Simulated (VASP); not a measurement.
VASP input:

**KPOINTS**
```
Automatic mesh
0
Monkhorst-Pack
6 5 3
0 0 0
```

### POSCAR
```
LiIn
1
    0.0000000000     3.4074950000     3.4074950000
    3.4074950000     0.0000000000     3.4074950000
    3.4074950000     3.4074950000     0.0000000000
Li In
2 2
Direct
  0.0000000000   0.0000000000   0.0000000000
  0.2500000000   0.2500000000   0.2500000000
  0.5000000000   0.5000000000   0.5000000000
  0.7500000000   0.7500000000   0.7500000000
```

**INCAR**
```
SYSTEM = LiIn
PREC = Accurate
ENCUT = 520
EDIFF = 1E-6
NELM = 100
ALGO = Normal
LREAL = .FALSE.
LASPH = .TRUE.
ISMEAR = 1
SIGMA = 0.1
GGA = PE
LMAXMIX = 4
LWAVE = .FALSE.
LCHARG = .FALSE.
ISIF = 2
```

POTCAR, in this order: Li_sv In_d (PBE.64 set). Program: vasp_std.

The resulting files:

### standard output
```
 POSCAR found type information on POSCAR LiIn
 POSCAR found :  2 types and       4 ions
 Reading from existing POTCAR
 Reading from existing POTCAR
 LDA part: xc-table for (Slater+PW92), standard interpolation

 -----------------------------------------------------------------------------
|                                                                             |
|           W    W    AA    RRRRR   N    N  II  N    N   GGGG   !!!           |
|           W    W   A  A   R    R  NN   N  II  NN   N  G    G  !!!           |
|           W    W  A    A  R    R  N N  N  II  N N  N  G       !!!           |
|           W WW W  AAAAAA  RRRRR   N  N N  II  N  N N  G  GGG   !            |
|           WW  WW  A    A  R   R   N   NN  II  N   NN  G    G                |
|           W    W  A    A  R    R  N    N  II  N    N   GGGG   !!!           |
|                                                                             |
|     Your reciprocal lattice and k-lattice belong to different lattice       |
|     classes:                                                                |
|                                                                             |
|        The reciprocal lattice is body-centered cubic,                       |
|        whereas your k-lattice is triclinic.                                 |
|                                                                             |
|     Results are often still useful ...                                      |
|                                                                             |
 -----------------------------------------------------------------------------

 POSCAR, INCAR and KPOINTS ok, starting setup
 WAVECAR not read
 entering main loop
       N       E                     dE             d eps       ncg     rms          rms(c)
DAV:   1     0.244697105840E+03    0.24470E+03   -0.14977E+04  1800   0.200E+03
DAV:   2     0.101065229867E+02   -0.23459E+03   -0.23045E+03  1816   0.432E+02
DAV:   3    -0.813286264529E+01   -0.18239E+02   -0.17947E+02  2820   0.131E+02
DAV:   4    -0.987457714582E+01   -0.17417E+01   -0.17087E+01  3244   0.313E+01
DAV:   5    -0.100612967188E+02   -0.18672E+00   -0.18669E+00  2744   0.556E+00    0.518E+00
DAV:   6    -0.991873701492E+01    0.14256E+00   -0.33112E-01  2232   0.963E+00    0.247E+00
DAV:   7    -0.989649517606E+01    0.22242E-01   -0.75700E-02  2536   0.406E+00    0.594E-01
DAV:   8    -0.989467671740E+01    0.18185E-02   -0.79329E-03  3244   0.107E+00    0.204E-01
DAV:   9    -0.989468229135E+01   -0.55739E-05   -0.68590E-04  2528   0.264E-01    0.493E-02
DAV:  10    -0.989468919669E+01   -0.69053E-05   -0.64717E-05  2464   0.593E-02    0.124E-02
DAV:  11    -0.989468795922E+01    0.12375E-05   -0.42916E-06  2284   0.151E-02    0.118E-02
DAV:  12    -0.989468834055E+01   -0.38134E-06   -0.31460E-07  1364   0.580E-03
   1 F= -.98946883E+01 E0= -.98942626E+01  d E =-.127731E-02
```

**OUTCAR**
```
------------------------ aborting loop because EDIFF is reached ----------------------------------------
  FORCE on cell =-STRESS in cart. coord.  units (eV):
  Direction    XX          YY          ZZ          XY          YZ          ZX
  --------------------------------------------------------------------------------------
  Total        0.7180210      0.7180210      0.7180210     -0.0000000      0.0000000      0.0000000
  in kB       14.5382464     14.5382464     14.5382464     -0.0000000      0.0000000      0.0000000
  external PRESSURE =      14.5382464 kB  Pullay stress =       0.0000000 kB
  volume of cell :       79.13
      direct lattice vectors                 reciprocal lattice vectors
     0.000000000  3.407495000  3.407495000    -0.146735358  0.146735358  0.146735358
     3.407495000  0.000000000  3.407495000     0.146735358 -0.146735358  0.146735358
     3.407495000  3.407495000  0.000000000     0.146735358  0.146735358 -0.146735358
 POSITION                                       TOTAL-FORCE (eV/Angst)
 -----------------------------------------------------------------------------------
      0.00000      0.00000      0.00000        -0.000000     -0.000000     -0.000000
      1.70375      1.70375      1.70375         0.000000      0.000000      0.000000
      3.40749      3.40749      3.40749        -0.000000      0.000000      0.000000
      5.11124      5.11124      5.11124        -0.000000     -0.000000     -0.000000
 -----------------------------------------------------------------------------------
    total drift:                                0.000000      0.000000      0.000000
  FREE ENERGIE OF THE ION-ELECTRON SYSTEM (eV)
  ---------------------------------------------------
  free  energy   TOTEN  =        -9.8946883406 eV

  energy  without entropy=       -9.8934110297  energy(sigma->0) =       -9.89426257
```
(Selected blocks of OUTCAR.)

Q: From input and log, find the fault in this run and mend it.

A: The cause: the mesh has unequal divisions along equivalent axes and breaks the lattice's symmetry. The run ends without an error. Against the sound run, the energy per atom (σ→0) rises by 0.011 eV/atom; the pressure rises by 0.47 GPa. To mend it, correct KPOINTS.
**KPOINTS**
```
Automatic mesh
0
Gamma
6 6 6
0 0 0
```
The mended run (PBE GGA, plane waves, VASP's PBE PAW potentials (set 64)) converges, and its OSZICAR ends with
```
   1 F= -.99393549E+01 E0= -.99391531E+01  d E =-.605507E-03
```

The structure comes from a computed database's LiIn entry (Fd-3m); how it stands against other phases isn't given here. The cell was not relaxed at this level.
